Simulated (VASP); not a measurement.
Calculation: PBE GGA with D3 dispersion (zero damping), VASP's PBE PAW potentials (set 64) (plane waves; VASP 6.6.1).

The input files of a VASP run:

**INCAR**
```
ALGO  =  Normal
EDIFF  =  1E-7
ENCUT  =  520
GGA  =  PE
ICHARG  =  11
ISMEAR  =  0
IVDW  =  11
LASPH  =  .TRUE.
LCHARG  =  .FALSE.
LMAXMIX  =  4
LORBIT  =  11
LREAL  =  .FALSE.
LWAVE  =  .FALSE.
NELM  =  100
PREC  =  Accurate
SIGMA  =  0.05
SYSTEM  =  Ru
```

### POSCAR
```
Ru
1
    1.3499485801    -2.3381796824    -0.0000000000
    1.3499485801     2.3381796824     0.0000000000
   -0.0000000000    -0.0000000000     4.2565343352
Ru
2
Direct
  0.3333330000   0.6666670000   0.2500000000
  0.6666670000   0.3333330000   0.7500000000
```

### KPOINTS
```
k-points along high-symmetry lines
10
Line-mode
Reciprocal
  0.000000   0.000000   0.000000 ! GAMMA
 -0.000000   0.500000   0.000000 ! M

 -0.000000   0.500000   0.000000 ! M
 -0.333333   0.666667   0.000000 ! K

 -0.333333   0.666667   0.000000 ! K
  0.000000   0.000000   0.000000 ! GAMMA

  0.000000   0.000000   0.000000 ! GAMMA
  0.000000   0.000000   0.500000 ! A

  0.000000   0.000000   0.500000 ! A
 -0.000000   0.500000   0.500000 ! L

 -0.000000   0.500000   0.500000 ! L
 -0.333333   0.666667   0.500000 ! H

 -0.333333   0.666667   0.500000 ! H
  0.000000   0.000000   0.500000 ! A

 -0.000000   0.500000   0.500000 ! L
 -0.000000   0.500000   0.000000 ! M

 -0.333333   0.666667   0.500000 ! H
 -0.333333   0.666667   0.000000 ! K
```

POTCAR, in this order: Ru_pv (PBE.64 set). Program: vasp_std. Read from the step before: CHGCAR.

What VASP printed:

**OSZICAR**
```
       N       E                     dE             d eps       ncg     rms          rms(c)
DAV:   1     0.288206617707E+03    0.28821E+03   -0.18484E+04  3240   0.174E+03
DAV:   2    -0.122196764145E+02   -0.30043E+03   -0.29453E+03  3462   0.497E+02
DAV:   3    -0.185855631564E+02   -0.63659E+01   -0.61068E+01  3416   0.769E+01
DAV:   4    -0.186552734641E+02   -0.69710E-01   -0.69022E-01  4306   0.706E+00
DAV:   5    -0.186563199589E+02   -0.10465E-02   -0.10464E-02  3640   0.713E-01
DAV:   6    -0.186563743372E+02   -0.54378E-04   -0.54378E-04  4704   0.975E-02
DAV:   7    -0.186563746089E+02   -0.27164E-06   -0.27100E-06  3202   0.730E-03
DAV:   8    -0.186563746131E+02   -0.42642E-08   -0.31175E-08  2198   0.619E-04
   1 F= -.19780630E+02 E0= -.19779214E+02  d E =-.283057E-02
```

### OUTCAR
```
 val. band max:       13.4334144334   @ k =  -0.0370   0.5185   0.5000

 cond. band min:      13.4828460564   @ k =   0.0000   0.5000   0.5000



 k-point     1 :       0.0000    0.0000    0.0000
  band No.  band energies     occupation
      1     -30.6683      2.00000
      2     -29.7067      2.00000
      3     -29.7067      2.00000
      4     -29.5276      2.00000
      5     -29.5276      2.00000
      6     -29.4761      2.00000
      7       4.9804      2.00000
      8       6.7429      2.00000
      9      10.3854      2.00000
     10      10.3854      2.00000
     11      10.6067      2.00000
     12      11.0866      2.00000
     13      11.0866      2.00000
     14      11.5889      2.00000
     15      11.5889      2.00000
     16      14.2278      0.00000
     17      14.2279      0.00000
     18      14.3835      0.00000

 k-point     2 :       0.0000    0.0556    0.0000
  band No.  band energies     occupation
      1     -30.6573      2.00000
      2     -29.7297      2.00000
      3     -29.7145      2.00000
      4     -29.5517      2.00000
      5     -29.5306      2.00000
      6     -29.4812      2.00000
      7       5.0965      2.00000
      8       6.8317      2.00000
      9      10.1466      2.00000
     10      10.4793      2.00000
     11      10.8168      2.00000
     12      11.0356      2.00000
     13      11.1731      2.00000
     14      11.4770      2.00000
     15      11.5163      2.00000
     16      13.1785      2.00000
     17      14.2741      0.00000
     18      15.5881      0.00000

 k-point     3 :       0.0000    0.1111    0.0000
  band No.  band energies     occupation
      1     -30.6252      2.00000
      2     -29.7961      2.00000
      3     -29.7368      2.00000
      4     -29.6206      2.00000
      5     -29.5398      2.00000
      6     -29.4967      2.00000
      7       5.4319      2.00000
      8       7.0749      2.00000
      9       9.7937      2.00000
     10      10.7566      2.00000
...
```

The density is held fixed in this step, so its total energy and stress have no physical meaning.

The crystal is Ru in the hcp structure, a metal. The "val. band max" and "cond. band min" in the log are only the highest filled and lowest empty levels among the k-points of this path, not the edges of a gap. It was relaxed first.
